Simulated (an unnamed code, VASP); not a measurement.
BiCl: VASP beside the unnamed code

INCAR

```
SYSTEM = BiCl
ALGO = Normal
EDIFF = 1E-6
ENCUT = 520
GGA = PE
ISIF = 2
ISMEAR = -1
LASPH = .True.
LCHARG = .False.
LREAL = .False.
LWAVE = .False.
NBANDS = 18
NELM = 100
PREC = Accurate
SIGMA = 0.1
```

Contents of KPOINTS:

```
k-points
0
Gamma
  8 8 8
  0 0 0
```

POSCAR

```
BiCl
1.0
    4.0276560000      0.0000000000      0.0000000000
    0.0000000000      4.0276560000      0.0000000000
    0.0000000000      0.0000000000      4.0276560000
Bi Cl
1 1
Direct
    0.0000000000      0.0000000000      0.0000000000
    0.5000000000      0.5000000000      0.5000000000
```

Input for the unnamed code:

```yaml
crystal:
  lattice:
    - [4.027656, 0.0, 0.0]
    - [0.0, 4.027656, 0.0]
    - [0.0, 0.0, 4.027656]
  atoms:
    - { symbol: Bi, position: [0.0, 0.0, 0.0] }
    - { symbol: Cl, position: [0.5, 0.5, 0.5] }
  symmetry: { tolerance: 0.0003 }
kpoints:
  mp_grid: { grid: [8, 8, 8], shift: [0, 0, 0] }
  band_path:
    path:
      - [0.0, 0.0, 0.0]
      - [0.0, 0.5, 0.0]
      - [0.5, 0.5, 0.0]
      - [0.0, 0.0, 0.0]
      - [0.5, 0.5, 0.5]
      - [0.0, 0.5, 0.0]
      - [0.5, 0.5, 0.5]
      - [0.5, 0.5, 0.0]
    npoints: 8
magnetization:
  spin_polarized: false
scf:
  occupations: { method: fermi_dirac }
  lower_state_search: "off"
  max_iter: 200
hamiltonian:
  pseudopotentials: { kind: paw }
  xc: pbe
basis:
  ecutwfc: 420
  fft_grid_basis: typed
output:
  forces: true
  stress: true
  eigenvalues: true
  bader: true
  populations: true
  elf: true
  write_potential: true
  volumetric_format: npy
  dos:
    e_range: [-12, 8]
    de: 0.05
    projected: { site_lists: { Bi: [Bi], Cl: [Cl] } }
checkpoint:
  read: saved_state
```

Alike in both runs: task single point; functional PBE; k mesh 8 × 8 × 8; no spin polarisation.

|  | VASP | unnamed code |
| --- | --- | --- |
| version | VASP 6.6.1 | unnamed code |
| potentials or method | VASP PAW PBE potentials, release 64 (Bi_d, Cl) | PAW plane waves |
| plane-wave cutoff (eV) | 520 | 420 |
| occupations | fermi-dirac, width 0.1 eV | fermi-dirac |
| valence electrons in the cell | 22 | 22 |

```csv
,VASP,unnamed code,unnamed code less VASP
pressure (GPa),-5.7,-5.7,+0.06
```

Caveats: spin-orbit coupling is left out, which moves the levels of the heavy elements.
